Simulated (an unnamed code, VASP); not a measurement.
## CdS: VASP beside the unnamed code

One calculation is typed for both programs; each brings its own data sets and cutoff. How far apart do they land? The cell is taken from a series of runs on this material, whose earlier steps may have relaxed, scaled, displaced or heated it; both programs get it as it stands.

Program: the unnamed code. Level of theory: plane waves, with VASP 6.6.1 beside it; zone-centre phonons at PBE. Results are calculated unless marked as measured.

## Step 1: Set-up

The cell holds 2 atoms: 1 Cd and 1 S. Cell: a = 4.123 Å, b = 4.123 Å, c = 23.800 Å, α = 90.0°, β = 90.0°, γ = 120.0°. Vacuum lies along c.

## Step 2: VASP: zone-centre phonons, PBE

Second derivatives magnify differences that forces hide, and they need a tight electronic threshold.

Lines of VASP's logs that name or quote its potential files are left out.

File INCAR:

```
SYSTEM = CdS
PREC = Accurate
ENCUT = 500
EDIFF = 1E-08
NELM = 120
ISMEAR = 0
SIGMA = 0.01
LREAL = .FALSE.
ALGO = Normal
GGA = PE
NBANDS = 15
LORBIT = 11
LWAVE = .FALSE.
LCHARG = .FALSE.
ISIF = 2
IBRION = 8
LASPH = .TRUE.
GGA_COMPAT = .FALSE.
EFERMI = MIDGAP
NELMDL = -8
KPAR = 2
```

File POSCAR:

```
CdS
1.0
    4.1226453208      0.0000000000      0.0000000000
   -2.0613226604      3.5703155786      0.0000000000
    0.0000000000      0.0000000000     23.8000000000
Cd S
1 1
Direct
    0.3333333333      0.6666666667      0.4201680672
    0.6666666666      0.3333333334      0.4201680672
```

File KPOINTS:

```
Automatic mesh
0
Gamma
9 9 1
0 0 0
```

PAW data sets: Cd and S (PBE family, release 64).

Started as:

```sh
$ mpirun -np 2 vasp_std
```

Numbers of over 12 decimals in the logs are rounded to 6 here.

The log of the run:

```text
[banner, memory and clock lines left out]
running    2 mpi-ranks, on    1 nodes
 distrk:  each k-point on    1 cores,    2 groups
 distr:  one band on    1 cores,    1 groups

 POSCAR found type information on POSCAR CdS
 POSCAR found :  2 types and       2 ions
 LDA part: xc-table for (Slater+PW92), standard interpolation
 POSCAR, INCAR and KPOINTS ok, starting setup
 FFT: planning ... GRIDC
 FFT: planning ... GRID_SOFT
 FFT: planning ... GRID
 WAVECAR not read
 entering main loop
       N       E                     dE             d eps       ncg     rms          rms(c)
DAV:   1     0.146343147740E+03    0.14634E+03   -0.53003E+03   360   0.781E+02
DAV:   2     0.103483257624E+02   -0.13599E+03   -0.12497E+03   473   0.190E+02
DAV:   3    -0.591679957325E+01   -0.16265E+02   -0.16042E+02   381   0.801E+01
DAV:   4    -0.632081106154E+01   -0.40401E+00   -0.40323E+00   486   0.131E+01
DAV:   5    -0.632633931356E+01   -0.55283E-02   -0.55282E-02   402   0.147E+00
DAV:   6    -0.632653190873E+01   -0.19260E-03   -0.19256E-03   486   0.274E-01
DAV:   7    -0.632654054260E+01   -0.86339E-05   -0.86338E-05   458   0.531E-02
DAV:   8    -0.632654098031E+01   -0.43770E-06   -0.43762E-06   479   0.117E-02    0.920E+00
DAV:   9    -0.560018578200E+01    0.72636E+00   -0.15279E+00   507   0.142E+01    0.692E+00
DAV:  10    -0.557761803672E+01    0.22568E-01   -0.61603E-01   451   0.501E+00    0.199E+00
DAV:  11    -0.556428173747E+01    0.13336E-01   -0.11221E-01   452   0.380E+00    0.562E-01
DAV:  12    -0.556433868693E+01   -0.56949E-04   -0.97277E-03   458   0.122E+00    0.132E-01
DAV:  13    -0.556445395780E+01   -0.11527E-03   -0.44739E-04   465   0.245E-01    0.725E-02
DAV:  14    -0.556454521681E+01   -0.91259E-04   -0.19072E-04   458   0.887E-02    0.255E-02
[...]
DAV:  21    -0.556493709005E+01   -0.16335E-04   -0.63356E-07   409   0.635E-03    0.715E-04
DAV:  22    -0.556494374609E+01   -0.66560E-05   -0.16094E-07   444   0.140E-03    0.228E-04
DAV:  23    -0.556494547855E+01   -0.17325E-05   -0.33930E-08   387   0.525E-04    0.277E-04
DAV:  24    -0.556494612095E+01   -0.64240E-06   -0.11602E-08   366   0.311E-04    0.101E-04
DAV:  25    -0.556494636992E+01   -0.24897E-06   -0.46423E-09   359   0.161E-04    0.820E-05
DAV:  26    -0.556494640273E+01   -0.32808E-07   -0.90708E-11   292   0.110E-04    0.196E-05
DAV:  27    -0.556494641863E+01   -0.15902E-07    0.34840E-11   292   0.394E-05    0.422E-06
DAV:  28    -0.556494641961E+01   -0.98044E-09    0.22886E-10   341   0.143E-05
   1 F= -.55649464E+01 E0= -.55649464E+01  d E =0.000000E+00
 Linear response reoptimize wavefunctions to high precision
DAV:   1    -0.556494642061E+01   -0.99703E-09    0.24427E-10   264   0.710E-06
DAV:   2    -0.556494642059E+01    0.16371E-10    0.25463E-10   348   0.265E-06
 Linear response DOF=           4
 Linear response progress:
  Degree of freedom:   1/  4
       N       E                     dE             d eps       ncg     rms          rms(c)
RMM:   1    -0.432003792648E+00   -0.43200E+00   -0.22306E-01  2148   0.347E+00
RMM:   2    -0.430401393158E+00    0.16024E-02   -0.30514E-03  1993   0.423E-01    0.198E-01
RMM:   3    -0.430127233814E+00    0.27416E-03   -0.69953E-05  1928   0.616E-02    0.116E-01
RMM:   4    -0.429795973813E+00    0.33126E-03   -0.25712E-05  2093   0.407E-02    0.839E-03
RMM:   5    -0.429795868062E+00    0.10575E-06   -0.47997E-07  2030   0.405E-03    0.349E-03
RMM:   6    -0.429821950494E+00   -0.26082E-04   -0.41998E-07  2163   0.375E-03    0.599E-04
RMM:   7    -0.429818375031E+00    0.35755E-05    0.25949E-09  2334   0.555E-04    0.245E-04
RMM:   8    -0.429818299245E+00    0.75786E-07   -0.26795E-08  2127   0.591E-04    0.592E-05
RMM:   9    -0.429818243215E+00    0.56030E-07    0.16839E-08  2257   0.675E-05    0.340E-05
RMM:  10    -0.429818108822E+00    0.13439E-06   -0.32257E-09  2183   0.583E-05    0.602E-06
RMM:  11    -0.429818119753E+00   -0.10931E-07    0.10189E-08  2404   0.183E-05    0.287E-06
RMM:  12    -0.429818125797E+00   -0.60442E-08   -0.46403E-09  2188   0.136E-05    0.122E-06
 first order change of Fermi-energy  -0.73319E+00
 force on displaced ion       1 direction 1 : -11.032   0.000   0.000
 Linear response progress:
  Degree of freedom:   2/  4
       N       E                     dE             d eps       ncg     rms          rms(c)
RMM:   1    -0.448777252691E+00   -0.44878E+00   -0.22311E-01   629   0.341E+00
RMM:   2    -0.449642380233E+00   -0.86513E-03   -0.24328E-03   595   0.372E-01    0.652E-02
RMM:   3    -0.449253178349E+00    0.38920E-03   -0.66043E-05   668   0.511E-02    0.421E-02
RMM:   4    -0.448753584969E+00    0.49959E-03   -0.53686E-05   682   0.360E-02    0.715E-03
RMM:   5    -0.448772858123E+00   -0.19273E-04   -0.19002E-06   672   0.829E-03    0.263E-03
RMM:   6    -0.448807946068E+00   -0.35088E-04   -0.61762E-07   687   0.333E-03    0.133E-03
RMM:   7    -0.448842033734E+00   -0.34088E-04   -0.22336E-06   689   0.495E-03    0.916E-04
RMM:   8    -0.448845755190E+00   -0.37215E-05   -0.61417E-08   669   0.106E-03    0.575E-04
RMM:   9    -0.448843674017E+00    0.20812E-05   -0.37130E-07   715   0.202E-03    0.515E-04
RMM:  10    -0.448845345436E+00   -0.16714E-05   -0.23938E-07   720   0.119E-03    0.189E-04
RMM:  11    -0.448847232204E+00   -0.18868E-05   -0.17642E-07   733   0.852E-04    0.938E-05
RMM:  12    -0.448847014299E+00    0.21790E-06   -0.56649E-09   720   0.178E-04    0.794E-05
RMM:  13    -0.448846539407E+00    0.47489E-06   -0.15411E-10   735   0.212E-04    0.210E-05
RMM:  14    -0.448846274759E+00    0.26465E-06    0.16028E-08   740   0.111E-04    0.251E-05
RMM:  15    -0.448846492259E+00   -0.21750E-06    0.16830E-08   736   0.787E-05    0.126E-05
RMM:  16    -0.448846491425E+00    0.83490E-09    0.17477E-08   726   0.298E-05    0.106E-05
 first order change of Fermi-energy  -0.14033E-02
 force on displaced ion       1 direction 3 :   0.000  -0.000   0.376
 Linear response progress:
  Degree of freedom:   3/  4
       N       E                     dE             d eps       ncg     rms          rms(c)
RMM:   1    -0.107667723766E+00   -0.10767E+00    0.57016E-02  2926   0.193E+00
RMM:   2    -0.106679868781E+00    0.98785E-03   -0.49191E-03  2097   0.444E-01    0.241E-01
RMM:   3    -0.107048966187E+00   -0.36910E-03   -0.38022E-04  1859   0.113E-01    0.124E-01
RMM:   4    -0.107502622505E+00   -0.45366E-03   -0.17901E-04  2046   0.662E-02    0.212E-02
RMM:   5    -0.107517446949E+00   -0.14824E-04   -0.89258E-06  2184   0.148E-02    0.920E-03
RMM:   6    -0.107499770299E+00    0.17677E-04   -0.28182E-07  2125   0.480E-03    0.502E-03
RMM:   7    -0.107514101754E+00   -0.14331E-04    0.13909E-06  2033   0.226E-03    0.827E-04
RMM:   8    -0.107514105223E+00   -0.34690E-08    0.28878E-07  2207   0.570E-04    0.158E-04
RMM:   9    -0.107514055368E+00    0.49855E-07   -0.99529E-08  2209   0.287E-04    0.444E-05
RMM:  10    -0.107514405791E+00   -0.35042E-06   -0.56588E-08  2181   0.659E-05    0.333E-05
RMM:  11    -0.107514539480E+00   -0.13369E-06    0.41870E-08  2171   0.512E-05    0.876E-06
RMM:  12    -0.107514532125E+00    0.73552E-08    0.10658E-08  2222   0.206E-05    0.348E-06
 first order change of Fermi-energy   0.73312E+00
 force on displaced ion       2 direction 1 : -11.029   0.000   0.000
 Linear response progress:
  Degree of freedom:   4/  4
       N       E                     dE             d eps       ncg     rms          rms(c)
RMM:   1    -0.135670089475E+00   -0.13567E+00    0.48984E-03   804   0.168E+00
RMM:   2    -0.132736082343E+00    0.29340E-02   -0.44049E-03   583   0.356E-01    0.626E-02
RMM:   3    -0.132917120280E+00   -0.18104E-03   -0.24924E-04   658   0.858E-02    0.487E-02
RMM:   4    -0.133003724860E+00   -0.86605E-04   -0.29839E-05   672   0.246E-02    0.329E-02
RMM:   5    -0.133075411348E+00   -0.71686E-04   -0.17049E-05   670   0.173E-02    0.625E-03
RMM:   6    -0.133064060827E+00    0.11351E-04   -0.22318E-07   674   0.264E-03    0.361E-03
RMM:   7    -0.133038230585E+00    0.25830E-04   -0.13514E-06   693   0.372E-03    0.250E-03
RMM:   8    -0.133034114600E+00    0.41160E-05   -0.13404E-07   699   0.101E-03    0.218E-03
RMM:   9    -0.133030357287E+00    0.37573E-05   -0.51345E-07   703   0.158E-03    0.779E-04
RMM:  10    -0.133031892293E+00   -0.15350E-05   -0.55764E-08   692   0.471E-04    0.774E-04
RMM:  11    -0.133032554737E+00   -0.66244E-06   -0.51933E-08   708   0.546E-04    0.223E-04
RMM:  12    -0.133031575106E+00    0.97963E-06    0.33316E-09   743   0.345E-04    0.218E-04
RMM:  13    -0.133031218605E+00    0.35650E-06    0.12906E-07   704   0.146E-04    0.143E-04
RMM:  14    -0.133031302891E+00   -0.84286E-07    0.27638E-07   743   0.116E-04    0.300E-05
RMM:  15    -0.133031311064E+00   -0.81725E-08    0.21557E-07   708   0.453E-05    0.263E-05
RMM:  16    -0.133031326881E+00   -0.15817E-07    0.12412E-07   685   0.362E-05    0.138E-06
RMM:  17    -0.133031314636E+00    0.12245E-07    0.12858E-07   645   0.218E-05    0.455E-06
RMM:  18    -0.133031299103E+00    0.15533E-07    0.17810E-08   650   0.206E-05    0.107E-06
RMM:  19    -0.133031303206E+00   -0.41030E-08    0.29914E-08   588   0.174E-05    0.110E-06
 first order change of Fermi-energy  -0.23090E-03
 force on displaced ion       2 direction 3 :  -0.000   0.000   0.370
 Linear response finished
```

OUTCAR, selected parts (step 2):

```text
ion  position               nearest neighbor table
   1  0.333  0.667  0.420-   2 2.38   2 2.38   2 2.38
   2  0.667  0.333  0.420-   1 2.38   1 2.38   1 2.38

  LATTYP: Found a hexagonal cell.
 ALAT       =     4.1226453208
 C/A-ratio  =     5.7729923746

 Subroutine GETGRP returns: Found 12 space group operations
 (whereof  6 operations were pure point group operations)

The static configuration has the point symmetry C_3v.
 The point group associated with its full space group is D_3h.

 Found     12 irreducible k-points:

   k-points           NKPTS =     12   k-points in BZ     NKDIM =     12   number of bands    NBANDS=     15

   dimension x,y,z NGX =    30 NGY =   30 NGZ =  180
   dimension x,y,z NGXF=    60 NGYF=   60 NGZF=  360

   ENCUT  =  500.0 eV  36.75 Ry    6.06 a.u.   7.52  7.52 43.39*2*pi/ulx,y,z

   NELECT =      18.0000    total number of electrons

 k-points in reciprocal lattice and weights: Automatic mesh
   0.00000000  0.00000000  0.00000000       0.012
   0.11111111  0.00000000  0.00000000       0.074
   0.22222222  0.00000000  0.00000000       0.074
   0.33333333  0.00000000  0.00000000       0.074
   0.44444444  0.00000000  0.00000000       0.074
   0.11111111  0.11111111  0.00000000       0.074
   0.22222222  0.11111111  0.00000000       0.148
   0.33333333  0.11111111  0.00000000       0.148
   0.44444444  0.11111111  0.00000000       0.074
   0.22222222  0.22222222  0.00000000       0.074
   0.33333333  0.22222222  0.00000000       0.148
   0.33333333  0.33333333  0.00000000       0.025

 average (electrostatic) potential at core
       1 -45.3388       2 -94.8298

  Total        2.6504405      2.6504405     -0.0105373      0.0000000      0.0000000     -0.0000000
  in kB       12.1218556     12.1218556     -0.0481924      0.0000000      0.0000000     -0.0000000
  external PRESSURE =       8.0651729 kB  Pullay stress =       0.0000000 kB

  energy-cutoff  :      500.00
  volume of cell :      350.32
      direct lattice vectors                 reciprocal lattice vectors
     4.122645321  0.000000000  0.000000000     0.242562705  0.140043643  0.000000000
    -2.061322660  3.570315579  0.000000000     0.000000000  0.280087286  0.000000000
     0.000000000  0.000000000 23.800000000     0.000000000  0.000000000  0.042016807

 POSITION                                       TOTAL-FORCE (eV/Angst)
 -----------------------------------------------------------------------------------
     -0.00000      2.38021     10.00000        -0.000000     -0.000000      0.000000
      2.06132      1.19011     10.00000         0.000000      0.000000     -0.000000
 -----------------------------------------------------------------------------------
    total drift:                               -0.000000     -0.000000      0.000069

 Eigenvectors and eigenvalues of the dynamical matrix
 ----------------------------------------------------

   1 f  =   10.394581 THz    65.311077 2PiTHz  346.725891 cm-1    42.988512 meV
             X         Y         Z           dx          dy          dz
     -0.000000  2.380210 10.000000    -0.471157   -0.000000   -0.000000
      2.061323  1.190105 10.000000     0.882049    0.000000    0.000000

   2 f  =   10.394581 THz    65.311077 2PiTHz  346.725891 cm-1    42.988512 meV
             X         Y         Z           dx          dy          dz
     -0.000000  2.380210 10.000000    -0.000000   -0.471157    0.000000
      2.061323  1.190105 10.000000    -0.000000    0.882049    0.000000

   3 f  =    0.006719 THz     0.042215 2PiTHz    0.224112 cm-1     0.027786 meV
             X         Y         Z           dx          dy          dz
     -0.000000  2.380210 10.000000     0.000000    0.000000   -0.880409
      2.061323  1.190105 10.000000    -0.000000    0.000000   -0.474215

   4 f/i=    0.000544 THz     0.003418 2PiTHz    0.018146 cm-1     0.002250 meV
             X         Y         Z           dx          dy          dz
     -0.000000  2.380210 10.000000     0.882049    0.000000   -0.000000
      2.061323  1.190105 10.000000     0.471157    0.000000    0.000000

   5 f/i=    0.000544 THz     0.003418 2PiTHz    0.018146 cm-1     0.002250 meV
             X         Y         Z           dx          dy          dz
     -0.000000  2.380210 10.000000    -0.000000    0.882049    0.000000
      2.061323  1.190105 10.000000    -0.000000    0.471157    0.000000

   6 f/i=    1.907448 THz    11.984852 2PiTHz   63.625632 cm-1     7.888569 meV
             X         Y         Z           dx          dy          dz
     -0.000000  2.380210 10.000000     0.000000    0.000000   -0.474215
      2.061323  1.190105 10.000000    -0.000000    0.000000    0.880409

 ELASTIC MODULI CONTR FROM IONIC RELAXATION (kBar)
 Direction    XX          YY          ZZ          XY          YZ          ZX
 --------------------------------------------------------------------------------
 XX         -78.6527     78.6527      0.0000      0.0000     -0.0000      0.0000
 YY          78.6527    -78.6527      0.0000     -0.0000      0.0000      0.0000
 ZZ           0.0000      0.0000      0.0000      0.0000      0.0000      0.0000
 XY           0.0000     -0.0000      0.0000    -78.6527      0.0000      0.0000
 YZ          -0.0000      0.0000      0.0000      0.0000     -0.0000      0.0000
 ZX           0.0000      0.0000      0.0000      0.0000      0.0000      0.0000
 --------------------------------------------------------------------------------
```

(Part 1 of 3 ends here.)

[Lines on the potential files, build, host, timing and source positions are cut from VASP's logs without a mark.]

[Logs are printed without paths, hosts, clocks, repeated set-up lines and the standing remarks that a program may print on its own settings, such as how far it seeks lower states.]

[Hosts, paths, dates, database ids (printed as entryN), source tags and the programs' standing remarks are cut or masked in the printed files.]
